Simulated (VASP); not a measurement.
Consider the following.

```xyz
2
Lattice="0.0000 2.8395 2.8395 2.8962 0.0000 2.8395 2.8962 2.8395 0.0000" Properties=species:S:1:pos:R:3 pbc="T T T"
Na     0.0000     0.0000     0.0000
Cl     2.8962     2.8395     2.8395
```

Calculation: PBE GGA, VASP's PBE PAW potentials (set 64) (plane waves; VASP). Numerical set-up: 480 eV cut-off, 8×8×8 Γ-centred mesh, Gaussian smearing of 0.050 eV, potentials Na_pv Cl.

Problem. Estimate the energy per atom (σ→0), band gap (on the k-mesh) with the smallest direct gap where there is one.

Solution. 
| Property | Result |
|---|---|
| band gap (on the k-mesh) | 4.95 eV |
| smallest direct gap (on the k-mesh) | 4.95 eV |
| energy per atom (σ→0) | -3.388 eV/atom |

Only differences to runs with the same potentials and settings are physical.

The compound is NaCl in the rock salt structure. This cell was strained or had an atom moved on purpose.
